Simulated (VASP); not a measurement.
# Ge2Mo (I4/mmm) in VASP: single point with r2SCAN

Aim: the single point of Ge2Mo with r2SCAN.

All numbers are computed with VASP 6.6.1; they aren't measurements. Logs are shortened: lines on timing, memory, paths and dates and some standing lists are left out, and cuts for length are marked.

### Step 1. The cell of the first run

Symmetry: I4/mmm, No. 139, tetragonal system. Conventional cell: a = 3.274 Å, b = 3.274 Å, c = 8.797 Å, α = 90.00°, β = 90.00°, γ = 90.00°. Mo (site symmetry 4/mmm) has 10 Ge at 2.74 to 2.93 Å and 4 Mo at 3.27 Å within 3.6 Å. Within 3.6 Å of Ge (site symmetry 4mm) lie 9 Ge at 2.74 to 3.27 Å and 5 Mo at 2.74 to 2.93 Å.

### Step 2. Single point, r2SCAN

The input, POSCAR:

```
Ge2Mo
1.0
    0.0000000000      3.2742940000      0.0000000000
    3.2742940000      0.0000000000      0.0000000000
    1.6371470000      1.6371470000     -4.3986000000
Mo Ge
1 2
Direct
    0.0000000000      0.0000000000      0.0000000000
    0.3330000000      0.3330000000      0.3340000000
    0.6670000000      0.6670000000      0.6660000000
```

The input, INCAR.step1:

```
PREC = Accurate ; ENCUT = 520
ISMEAR = -1 ; SIGMA = 0.1
LREAL = False ; LASPH = True
NELM = 100 ; NBANDS = 28
GGA = PE ; ALGO = Normal
EDIFF = 1E-4 ; LWAVE = True
LCHARG = False
```

The input, INCAR.step2:

```
PREC = Accurate ; ENCUT = 520
EDIFF = 1E-7 ; ISMEAR = -1
SIGMA = 0.1 ; LREAL = False
LASPH = True ; NELM = 100
ALGO = Normal ; ISIF = 2
LWAVE = False ; LCHARG = False
METAGGA = R2SCAN ; LMIXTAU = True
NBANDS = 28 ; ISTART = 1
```

The input, KPOINTS:

```
Automatic mesh
0
Gamma
  11 11 11
```

Potentials or basis: VASP PAW PBE potentials, release 64 (Mo_sv, Ge_d).

Launch:

```console
$ cat potpaw_PBE.64/Mo_sv/POTCAR potpaw_PBE.64/Ge_d/POTCAR > POTCAR
$ cp INCAR.step1 INCAR
$ mpirun -np 1 vasp_std > vasp.out
$ cp INCAR.step2 INCAR
$ mpirun -np 1 vasp_std > vasp.out
```

OUTCAR:

```text
PREC = Accurate
   ENCUT = 520
   EDIFF = 1E-7
   ISMEAR = -1
   LREAL = False
   LASPH = True
   NELM = 100
   ISIF = 2
   METAGGA = R2SCAN
   ISTART = 1

 ion  position               nearest neighbor table
   1  0.000  0.000  0.000-   3 2.74   3 2.74   3 2.74   2 2.74   3 2.74   2 2.74   2 2.74   2 2.74
                             2 2.93   3 2.93
   2  0.333  0.333  0.334-   3 2.74   3 2.74   3 2.74   3 2.74   1 2.74   1 2.74   1 2.74   1 2.74
                             1 2.93
   3  0.667  0.667  0.666-   2 2.74   2 2.74   2 2.74   2 2.74   1 2.74   1 2.74   1 2.74   1 2.74
                             1 2.93

  LATTYP: Found a body centered tetragonal cell.
 ALAT       =     3.2742940000
 C/A-ratio  =     2.6867471278

  Lattice vectors:

 A1 = (  -1.6371470000,   1.6371470000,   4.3986000000)
 A2 = (   1.6371470000,  -1.6371470000,   4.3986000000)
 A3 = (   1.6371470000,   1.6371470000,  -4.3986000000)

Analysis of symmetry for initial positions (statically):
=====================================================================
 Subroutine PRICEL returns:
 Original cell was already a primitive cell.

 Routine SETGRP: Setting up the symmetry group for a
 body centered tetragonal supercell.

 Subroutine GETGRP returns: Found 16 space group operations
 (whereof 16 operations were pure point group operations)
 out of a pool of 16 trial point group operations.

The static configuration has the point symmetry D_4h.

Analysis of symmetry for dynamics (positions and initial velocities):
=====================================================================
 Subroutine PRICEL returns:
 Original cell was already a primitive cell.

 Routine SETGRP: Setting up the symmetry group for a
 body centered tetragonal supercell.

 Subroutine GETGRP returns: Found 16 space group operations
 (whereof 16 operations were pure point group operations)
 out of a pool of 16 trial point group operations.

The dynamic configuration has the point symmetry D_4h.

 Subroutine INISYM returns: Found 16 space group operations
 (whereof 16 operations are pure point group operations),
 and found     1 'primitive' translations

----------------------------------------------------------------------------------------

                                     Primitive cell

  volume of cell :      47.1574

  direct lattice vectors                    reciprocal lattice vectors
     0.000000000  3.274294000  0.000000000     0.000000000  0.305409349  0.113672532
     3.274294000  0.000000000  0.000000000     0.305409349  0.000000000  0.113672532
     1.637147000  1.637147000 -4.398600000     0.000000000  0.000000000 -0.227345064

  length of vectors
     3.274294000  3.274294000  4.970732598     0.325877761  0.325877761  0.227345064

  position of ions in fractional coordinates (direct lattice)
     0.000000000  0.000000000  0.000000000
     0.333000000  0.333000000  0.334000000
     0.667000000  0.667000000  0.666000000

  ion indices of the primitive-cell ions
   primitive index   ion index
                 1           1
                 2           2
                 3           3

----------------------------------------------------------------------------------------

 KPOINTS: Automatic mesh

Automatic generation of k-mesh.
 Grid dimensions read from file:
 generate k-points for:   11   11   11

 Generating k-lattice:

  Cartesian coordinates                     Fractional coordinates (reciprocal lattice)
     0.000000000  0.027764486  0.010333867     0.090909091  0.000000000  0.000000000
     0.027764486  0.000000000  0.010333867     0.000000000  0.090909091  0.000000000
     0.000000000  0.000000000 -0.020667733     0.000000000  0.000000000  0.090909091

  Length of vectors
     0.029625251  0.029625251  0.020667733

  Shift w.r.t. Gamma in fractional coordinates (k-lattice)
     0.000000000  0.000000000  0.000000000

 Subroutine IBZKPT returns following result:
 ===========================================

 Found    126 irreducible k-points:

 Following reciprocal coordinates:
            Coordinates               Weight
  0.000000  0.000000  0.000000      1.000000
  0.090909  0.000000  0.000000      8.000000
  0.181818  0.000000  0.000000      8.000000
  0.272727  0.000000  0.000000      8.000000
  0.363636  0.000000  0.000000      8.000000
  0.454545  0.000000  0.000000      8.000000
[... 16 lines left out ...]
 -0.272727  0.181818 -0.000000     16.000000
 -0.181818  0.181818  0.000000      4.000000
 [... further k-points ...]
   k-points           NKPTS =    126   k-points in BZ     NKDIM =    126   number of bands    NBANDS=     28
   number of dos      NEDOS =    301   number of ions     NIONS =      3
   total plane-waves  NPLWV =  23040
   dimension x,y,z NGX =    24 NGY =   24 NGZ =   40
   dimension x,y,z NGXF=    48 NGYF=   48 NGZF=   80
   ions per type =               1   2
   NGX,Y,Z   is equivalent  to a cutoff of  12.19, 12.19, 13.38 a.u.
   NGXF,Y,Z  is equivalent  to a cutoff of  24.37, 24.37, 26.76 a.u.
 SYSTEM =  unknown system
   PREC   = accura    normal or accurate (medium, high low for compatibility)
   ISTART =      1    job   : 0-new  1-cont  2-samecut
   ICHARG =      0    charge: 1-file 2-atom 10-const
   ISPIN  =      1    spin polarized calculation?
   LNONCOLLINEAR =      F non collinear calculations
   LSORBIT =      F    spin-orbit coupling
   LASPH  =      T    aspherical Exc in radial PAW
   ENCUT  =  520.0 eV  38.22 Ry    6.18 a.u.   6.09  6.09  9.24*2*pi/ulx,y,z
   NELM   =    100;   NELMIN=  2; NELMDL=  0     # of ELM steps
   EDIFF  = 0.1E-06   stopping-criterion for ELM
   LREAL  =      F    real-space projection
   EDIFFG = 0.1E-05   stopping-criterion for IOM
   NSW    =      0    number of steps for IOM
   IBRION =     -1    ionic relax: 0-MD 1-quasi-New 2-CG
   NFREE  =      0    steps in history (QN), initial steepest desc. (CG)
   ISIF   =      2    stress and relaxation
   ISYM   =      2    0-nonsym 1-usesym 2-fastsym
   POTIM  = 0.5000    time-step for ionic-motion
   TEBEG  =    0.0;   TEEND  =   0.0 temperature during run
   PSTRESS=    0.0 pullay stress
   NELECT =      42.0000    total number of electrons
   NUPDOWN=      -1.0000    fix difference up-down
   EMIN   =  10.00;   EMAX   =-10.00  energy-range for DOS
   EFERMI =   0.00;   METHOD = LEGACY
   ISMEAR =    -1;   SIGMA  =   0.10  broadening in eV -4-tet -1-fermi 0-gaus
   EFERMI_NEDOS =   21; number of points for ismear=-14 and -15
   IALGO  =     38    algorithm
   IMIX   =      4    mixing-type and parameters
     AMIX     =   0.40;   BMIX     =  1.00
     AMIX_MAG =   1.60;   BMIX_MAG =  1.00
  volume/ion in A,a.u.               =      15.72       106.08
  Fermi-wavevector in a.u.,A,eV,Ry     =   1.575099  2.976506 33.755216  2.480938
  Thomas-Fermi vector in A             =   2.676134
   LORBIT       =      0    0 simple, 1 ext, 2 COOP (PROOUT), +10 PAW based schemes
   METAGGA = R2SCAN    functional components
   LHFCALC =     F    Hartree Fock is set to
   AEXX    =    0.0000 exact exchange contribution
   IVDW    =     0    specifies the selected vdW correction
   LEPSILON=     F    determine dielectric tensor
   LRPA    =     F    only Hartree local field effects (RPA)
 non-spin polarized calculation
  energy-cutoff  :      520.00
  volume of cell :       47.16
 maximum number of plane-waves:      1285
   NGX = 13   NGY = 13   NGZ = 19

 number of electron      41.9999998 magnetization

 Free energy of the ion-electron system (eV)
  ---------------------------------------------------
  ext. energy  EPLUGINS =         0.00000000
  ---------------------------------------------------
  free energy    TOTEN  =       -53.86345704 eV

  energy without entropy =      -53.82815821  energy(sigma->0) =      -53.84580763

 E-fermi :   9.8663     XC(G=0): -13.9183

 val. band max:        9.8307171796   @ k =   0.3636   0.3636   0.0909
 cond. band min:       9.8754511618   @ k =  -0.4545   0.0000   0.0909
 fundamental gap:      0.0447339822
 Fermi energy:         9.8663275142

 k-point     1 :       0.0000    0.0000    0.0000
  band No.  band energies     occupation
      1     -52.9965      2.00000
      2     -26.4494      2.00000
      3     -26.2688      2.00000
      4     -26.2688      2.00000
      5     -15.6130      2.00000
      6     -15.6018      2.00000
[... 20 lines left out ...]
     27      14.3482      0.00000
     28      15.4632      0.00000

 k-point     2 :       0.0909    0.0000    0.0000
  band No.  band energies     occupation
      1     -52.9954      2.00000
      2     -26.4477      2.00000
      3     -26.2852      2.00000
      4     -26.2673      2.00000
      5     -15.6102      2.00000
      6     -15.6033      2.00000
[... 20 lines left out ...]
     27      15.0759      0.00000
     28      16.5947      0.00000

 k-point     3 :       0.1818    0.0000    0.0000
  band No.  band energies     occupation
      1     -52.9923      2.00000
      2     -26.4431      2.00000
      3     -26.3290      2.00000
      4     -26.2632      2.00000
      5     -15.6075      2.00000
      6     -15.6049      2.00000
[... 20 lines left out ...]
     27      16.1064      0.00000
     28      18.8549      0.00000

 k-point     4 :       0.2727    0.0000    0.0000
  band No.  band energies     occupation
      1     -52.9883      2.00000
      2     -26.4372      2.00000
      3     -26.3858      2.00000
      4     -26.2579      2.00000
      5     -15.6138      2.00000
      6     -15.6020      2.00000
[... 20 lines left out ...]
     27      16.8405      0.00000
     28      19.9768      0.00000

 k-point     5 :       0.3636    0.0000    0.0000
  band No.  band energies     occupation
      1     -52.9846      2.00000
      2     -26.4379      2.00000
      3     -26.4312      2.00000
      4     -26.2530      2.00000
      5     -15.6207      2.00000
      6     -15.6053      2.00000
[... 20 lines left out ...]
     27      16.8424      0.00000
     28      18.3758      0.00000

 k-point     6 :       0.4545    0.0000    0.0000
  band No.  band energies     occupation
      1     -52.9825      2.00000
      2     -26.4681      2.00000
      3     -26.4282      2.00000
      4     -26.2501      2.00000
      5     -15.6257      2.00000
      6     -15.6110      2.00000
[... 463 lines left out ...]
      5     -15.6301      2.00000
      6     -15.6137      2.00000
[... 20 lines left out ...]
     27      17.0609      0.00000
     28      17.9029      0.00000

 k-point    22 :      -0.3636    0.1818    0.0000
  band No.  band energies     occupation
      1     -52.9806      2.00000
      2     -26.4298      2.00000
      3     -26.4248      2.00000
      4     -26.3108      2.00000
      5     -15.6312      2.00000
      6     -15.6038      2.00000
[... 20 lines left out ...]
     27      16.8583      0.00000
     28      17.5196      0.00000

 k-point    23 :      -0.2727    0.1818   -0.0000
  band No.  band energies     occupation
      1     -52.9842      2.00000
      2     -26.4302      2.00000
      3     -26.3787      2.00000
      4     -26.3164      2.00000
      5     -15.6269      2.00000
      6     -15.5966      2.00000
[... 20 lines left out ...]
     27      16.8368      0.00000
     28      17.7586      0.00000

 k-point    24 :      -0.1818    0.1818    0.0000
  band No.  band energies     occupation
      1     -52.9882      2.00000
      2     -26.4362      2.00000
      3     -26.3248      2.00000
      4     -26.3203      2.00000
      5     -15.6189      2.00000
      6     -15.5972      2.00000
[... 20 lines left out ...]
     27      17.5947      0.00000
     28      18.4318      0.00000

 [... further k-points ...]
[... 5 lines left out ...]
  --------------------------------------------------------------------------------------
  -------------------------------------------------------------------------------------
  Total       -0.0757046     -0.0757046     -6.0984207      0.0000000     -0.0000000     -0.0000000
  in kB       -2.5720730     -2.5720730   -207.1944653      0.0000000     -0.0000000     -0.0000000
  external PRESSURE =     -70.7795371 kB  Pullay stress =       0.0000000 kB

 VOLUME and BASIS-vectors are now :
 -----------------------------------------------------------------------------
  energy-cutoff  :      520.00
  volume of cell :       47.16
      direct lattice vectors                 reciprocal lattice vectors
     0.000000000  3.274294000  0.000000000     0.000000000  0.305409349  0.113672532
     3.274294000  0.000000000  0.000000000     0.305409349  0.000000000  0.113672532
     1.637147000  1.637147000 -4.398600000     0.000000000  0.000000000 -0.227345064

 POSITION                                       TOTAL-FORCE (eV/Angst)
 -----------------------------------------------------------------------------------
      0.00000      0.00000      0.00000        -0.000000     -0.000000      0.000000
      1.63715      1.63715     -1.46913         0.000000      0.000000      0.983159
      3.27429      3.27429     -2.92947        -0.000000     -0.000000     -0.983159
 -----------------------------------------------------------------------------------
    total drift:                               -0.000000     -0.000000      0.000000

  FREE ENERGIE OF THE ION-ELECTRON SYSTEM (eV)
  ---------------------------------------------------
  free  energy   TOTEN  =       -53.8634570431 eV

  energy  without entropy=      -53.8281582122  energy(sigma->0) =      -53.84580763
```

Wall time 8.8 min (1 thread of Intel Xeon 8259CL, shared host); peak memory 0.28 GiB.

Results:

```
Free energy            : -53.8635 eV
Pressure               : -7.1 GPa
Largest force          : 0.983 eV/Å
Band gap on the k mesh : zero (bands 21 and 22 overlap by 1.13 eV)
```

Forces in eV/Å, atoms in the order of the input:
```
Mo   0.000  0.000  0.000
Ge   0.000  0.000  0.983
Ge   0.000  0.000 -0.983
```

Caveat: the cell stands under tension; the PAW data sets were made with another functional, which shifts forces and pressure a little.
